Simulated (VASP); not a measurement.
**MgBr$_{2}$ (space group P-3m1): computed properties**

Method: LDA (Ceperley-Alder, Perdew-Zunger), VASP's LDA PAW potentials (set 64) (plane waves; VASP).

```json
{
 "space_group": "P-3m1 (164)",
 "cell": "a = b = 3.7580 Å, c = 6.0805 Å, α = β = 90.00°, γ = 120.00°",
 "volume_per_atom": "24.79 Å³/atom",
 "band gap (over mesh and band path)": "4.17 eV",
 "smallest direct gap (over mesh and band path)": "4.17 eV",
 "band_edge_character_without_spin_orbit_coupling": "direct, Γ to Γ",
 "band_gap_with_spin_orbit_coupling": "4.03 eV",
 "density": "4.11 g/cm³",
 "optical Γ-point spectrum": "98 (×2), 153, 219 (×2), 311 cm⁻¹"
}
```

```
MgBr2
1.0
    3.75800     0.00000     0.00000
   -1.87900     3.25453     0.00000
    0.00000     0.00000     6.08050
Mg Br
1 2
Direct
  0.00000   0.00000   0.00000
  0.33333   0.66667   0.24526
  0.66667   0.33333   0.75474
```

The structure comes from a computed database's MgBr2 entry (P-3m1); how it stands against other phases isn't given here. It was relaxed first, which changed the volume by -10 %. Symmetry was kept, so distortions that lower it aren't found.
